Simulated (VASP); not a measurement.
# AlAg (R-3m) in VASP: vibrations by perturbation theory with PBEsol

Aim: the vibrations by perturbation theory of AlAg with PBEsol.

Program: VASP 6.6.1. These are calculated values, not measurements. Logs are shortened: lines on timing, memory, paths and dates and some standing lists are left out, and cuts for length are marked.

**1. The cell of the first run**

Symmetry: R-3m, No. 166, trigonal system. The conventional cell has a = 2.919 Å, b = 2.919 Å, c = 13.184 Å, α = 90.00°, β = 90.00°, γ = 120.00°. Within 3.6 Å of Ag (site symmetry -3m) lie 6 Al at 2.77 Å and 6 Ag at 2.92 Å. Al (site symmetry -3m) has 6 Ag at 2.77 Å and 6 Al at 2.92 Å within 3.6 Å.

**2. Vibrations by perturbation theory, PBEsol**

INCAR reads:

```
SYSTEM = AlAg
PREC     = Accurate       ! precision mode
ENCUT    = 520            ! plane-wave cutoff, eV
EDIFF    = 1E-8           ! SCF threshold, eV
ISMEAR   = 1              ! smearing method
SIGMA    = 0.2            ! smearing width, eV
LREAL    = .False.        ! projectors in reciprocal space
LASPH    = .True.         ! aspherical terms in the spheres
NELM     = 80             ! most SCF steps
ALGO     = Fast           ! electronic algorithm
ISIF     = 2              ! what is computed and relaxed
LWAVE    = .False.        ! write WAVECAR
LCHARG   = .False.        ! write CHGCAR
GGA      = PS             ! functional
IBRION   = 8              ! ionic algorithm
NSW      = 1              ! ionic steps
```

KPOINTS reads:

```
Automatic mesh
0
Gamma
  6 6 6
  0 0 0
```

POSCAR reads:

```
AlAg
1.0
    3.9131474497      1.8493520705      1.8493520705
    1.8493520705      3.9131474497      1.8493520705
    1.8493520705      1.8493520705      3.9131474497
Ag Al
1 1
Direct
    0.0000000000      0.0000000000      0.0000000000
    0.5000000000      0.5000000000      0.5000000000
```

Potentials or basis: VASP PAW PBE potentials, release 64 (Ag, Al).

On the command line:

```
$ cat potpaw_PBE.64/Ag/POTCAR potpaw_PBE.64/Al/POTCAR > POTCAR
$ mpirun -np 1 vasp_std > vasp.out
```

OUTCAR:

```text
SYSTEM = AlAg
   PREC = Accurate
   ENCUT = 520
   EDIFF = 1E-8
   ISMEAR = 1
   LREAL = .False.
   LASPH = .True.
   NELM = 80
   ISIF = 2
   GGA = PS
   IBRION = 8
   NSW = 1

 ion  position               nearest neighbor table
   1  0.000  0.000  0.000-   2 2.77   2 2.77   2 2.77   2 2.77   2 2.77   2 2.77
   2  0.500  0.500  0.500-   1 2.77   1 2.77   1 2.77   1 2.77   1 2.77   1 2.77

  LATTYP: Found a trigonal (rhomboedric) cell.
 ALAT       =     4.7066898267
 COS(alpha) =     0.8077341672

  Lattice vectors:

 A1 = (   3.9131474497,   1.8493520705,   1.8493520705)
 A2 = (   1.8493520705,   3.9131474497,   1.8493520705)
 A3 = (   1.8493520705,   1.8493520705,   3.9131474497)

Analysis of symmetry for initial positions (statically):
=====================================================================
 Subroutine PRICEL returns:
 Original cell was already a primitive cell.

 Routine SETGRP: Setting up the symmetry group for a
 trigonal (rhombohedral) supercell.

 Subroutine GETGRP returns: Found 12 space group operations
 (whereof 12 operations were pure point group operations)
 out of a pool of 12 trial point group operations.

The static configuration has the point symmetry D_3d.

Analysis of symmetry for dynamics (positions and initial velocities):
=====================================================================
 Subroutine PRICEL returns:
 Original cell was already a primitive cell.

 Routine SETGRP: Setting up the symmetry group for a
 trigonal (rhombohedral) supercell.

 Subroutine GETGRP returns: Found 12 space group operations
 (whereof 12 operations were pure point group operations)
 out of a pool of 12 trial point group operations.

The dynamic configuration has the point symmetry D_3d.

 Subroutine INISYM returns: Found 12 space group operations
 (whereof 12 operations are pure point group operations),
 and found     1 'primitive' translations

----------------------------------------------------------------------------------------
[... 498 lines left out ...]

 VOLUME and BASIS-vectors are now :
 -----------------------------------------------------------------------------
  energy-cutoff  :      520.00
  volume of cell :       32.42
      direct lattice vectors                 reciprocal lattice vectors
     3.913147450  1.849352070  1.849352070     0.366820801 -0.117723360 -0.117723360
     1.849352070  3.913147450  1.849352070    -0.117723360  0.366820801 -0.117723360
     1.849352070  1.849352070  3.913147450    -0.117723360 -0.117723360  0.366820801

 POSITION                                       TOTAL-FORCE (eV/Angst)
 -----------------------------------------------------------------------------------
      0.00000      0.00000      0.00000         0.000000     -0.000000      0.000000
      3.80593      3.80593      3.80593        -0.000000      0.000000     -0.000000
 -----------------------------------------------------------------------------------
    total drift:                               -0.000000     -0.000000     -0.000000

  FREE ENERGIE OF THE ION-ELECTRON SYSTEM (eV)
  ---------------------------------------------------
  free  energy   TOTEN  =        -7.4773794527 eV

  energy  without entropy=       -7.4770571171  energy(sigma->0) =       -7.47727201

[... ionic steps 2 to 3 ...]

--------------------------------------- Ionic step        4  -------------------------------------------

------------------------ aborting loop because EDIFF is reached ----------------------------------------

[... ionic steps 5 to 6 ...]

--------------------------------------- Ionic step        7  -------------------------------------------

 Free energy of the ion-electron system (eV)
  ---------------------------------------------------
  ---------------------------------------------------
  free energy    TOTEN  =        -0.00560024 eV

  energy without entropy =       -0.00560024

------------------------ aborting loop because EDIFF is reached ----------------------------------------

 INTERNAL STRAIN TENSOR  FOR ION    2  DIRECTION 1   (eV/Angst):
 -----------------------------------------------------------------------------
     0.00203 -0.00438 -0.00438
    -0.00435 -0.00352  0.00420
    -0.00435  0.00420 -0.00352

 INTERNAL STRAIN TENSOR FOR ION    2 for displacements in x,y,z  (eV/Angst):
          X           Y           Z          XY          YZ          ZX
  --------------------------------------------------------------------------------
  x     0.00000     0.00000     0.00000     0.00000     0.00000     0.00000
  y     0.00000     0.00000     0.00000     0.00000     0.00000     0.00000
  z     0.00000     0.00000     0.00000     0.00000     0.00000     0.00000

 SECOND DERIVATIVES (NOT SYMMETRIZED)
 ------------------------------------
               1X          1Y          1Z          2X          2Y          2Z
  1X    -2.777936   -1.284333   -1.284333    2.777936    1.284333    1.284333
  1Y    -1.284333   -2.777936   -1.284333    1.284333    2.777936    1.284333
  1Z    -1.284333   -1.284333   -2.777936    1.284333    1.284333    2.777936
  2X     2.775486    1.282427    1.282427   -2.775486   -1.282427   -1.282427
  2Y     1.282427    2.775486    1.282427   -1.282427   -2.775486   -1.282427
  2Z     1.282427    1.282427    2.775486   -1.282427   -1.282427   -2.775486

 Eigenvectors and eigenvalues of the dynamical matrix
 ----------------------------------------------------

   1 f  =    7.777404 THz    48.866872 2PiTHz  259.426281 cm-1    32.164745 meV
             X         Y         Z           dx          dy          dz
      0.000000  0.000000  0.000000    -0.258374   -0.258374   -0.258374
      3.805926  3.805926  3.805926     0.516310    0.516310    0.516310
[... 21 lines left out ...]
   6 f/i=    0.001824 THz     0.011461 2PiTHz    0.060842 cm-1     0.007543 meV
             X         Y         Z           dx          dy          dz
      0.000000  0.000000  0.000000     0.516310    0.516310    0.516310
      3.805926  3.805926  3.805926     0.258374    0.258374    0.258374

--------------------------------------------------------------------------------------------------------

 ELASTIC MODULI CONTR FROM IONIC RELAXATION (kBar)
 Direction    XX          YY          ZZ          XY          YZ          ZX
 --------------------------------------------------------------------------------
 XX           0.0000      0.0000      0.0000      0.0000      0.0000      0.0000
 YY           0.0000      0.0000      0.0000      0.0000      0.0000      0.0000
 ZZ           0.0000      0.0000      0.0000      0.0000      0.0000      0.0000
 XY           0.0000      0.0000      0.0000      0.0000      0.0000      0.0000
 YZ           0.0000      0.0000      0.0000      0.0000      0.0000      0.0000
 ZX           0.0000      0.0000      0.0000      0.0000      0.0000      0.0000
 --------------------------------------------------------------------------------
```

OSZICAR:

```text
N       E                     dE             d eps       ncg     rms          rms(c)
DAV:   1     0.528604141879E+02    0.52860E+02   -0.66794E+03   720   0.114E+03
DAV:   2    -0.748676688981E+01   -0.60347E+02   -0.56242E+02   743   0.209E+02
DAV:   3    -0.850526357527E+01   -0.10185E+01   -0.10133E+01   852   0.291E+01
[... 47 lines left out ...]
RMM:   6    -0.559999326827E-02   -0.93707E-06   -0.28742E-08  2470   0.117E-03    0.228E-04
RMM:   7    -0.560015849628E-02   -0.16523E-06   -0.35449E-09  2453   0.450E-04    0.358E-05
RMM:   8    -0.560020262717E-02   -0.44131E-07   -0.12093E-09  2509   0.830E-05    0.165E-05
RMM:   9    -0.560023574054E-02   -0.33113E-07   -0.32459E-09  2529   0.167E-05    0.212E-06
RMM:  10    -0.560023560336E-02    0.13718E-09   -0.12316E-10  2368   0.572E-06    0.970E-07
 Linear response finished
```

Run time: 75 s. Hardware: 1 thread of Intel Xeon 6975P-C (Granite Rapids), shared host; peak memory 0.28 GiB.

Results:

```yaml
Highest_phonon_frequency_at_Γ: 259 cm⁻¹
```

Phonon frequencies in cm⁻¹ (negative: imaginary):
```tsv
q point	frequencies
(0.000, 0.000, 0.000)	0 0 0 137 137 259
```

Caveat: the k points lie up to 0.42 Å⁻¹ apart.
